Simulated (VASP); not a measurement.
Runs of VASP 6.6.1 on IrRu. The structure is tetragonal, space group P4/mmm (No. 123). The conventional cell has a = 2.758 Å, b = 2.758 Å, c = 3.900 Å, α = 90.00°, β = 90.00°, γ = 90.00°. Ru (site symmetry 4/mmm) is surrounded by 8 Ir at 2.76 Å and 4 Ru at 2.76 Å. Ir (site symmetry 4/mmm) is surrounded by 8 Ru at 2.76 Å and 4 Ir at 2.76 Å. The cell was built by a generator and needn't be a form met in nature.

```tsv
task	level	potentials or basis	spin	cell	k mesh	cutoff (eV)	smearing	gap on the mesh (eV)	pressure (GPa)	relaxed volume (Å³/atom)
single point	PBEsol	VASP PAW PBE potentials, release 54 (Ru_pv, Ir)	SOC, no magnetisation	volume scaled by 1.04	7 × 7 × 5	520	methfessel-paxton 0.2 eV	-	-32.2	-
relaxation of cell and atoms	LDA	VASP PAW LDA potentials, release 64 (Ru_pv, Ir)	off	relaxed	10 × 10 × 7	600	methfessel-paxton 0.2 eV	none	0.0	13.52
relaxation of cell and atoms	PBE	VASP PAW PBE potentials, release 64 (Ru_pv, Ir)	off	relaxed	10 × 10 × 7	600	methfessel-paxton 0.2 eV	none	0.0	14.13
single point	PBE	VASP PAW PBE potentials, release 64 (Ru_pv, Ir)	off	as given	10 × 10 × 7	520	fermi-dirac 0.05 eV	none	(a)	-
```

Q: Estimate the missing entries.

A: (a) -14.2.

Caveats: the PAW data sets were made with another functional, which shifts forces and pressure a little (some runs).

A k mesh can miss the band edges, and rows without SOC leave out spin-orbit coupling on Ir, Ru.

A gap of «none» marks a metal or a gap under the smearing width.

Wall times with 2 atoms in the input: PBE single point, 49 s; PBE cell relaxation, 4.3 min; PBEsol single point with spin-orbit coupling, 5.2 min; LDA cell relaxation, 5.5 min. They ran on one MPI rank of Intel Xeon Platinum 8259CL (Skylake/Cascade Lake). Launch command of the longest: `mpirun -np 1 vasp_std > vasp.out`. This isn't a like-for-like benchmark. The hosts were shared with other jobs, which can slow a run.
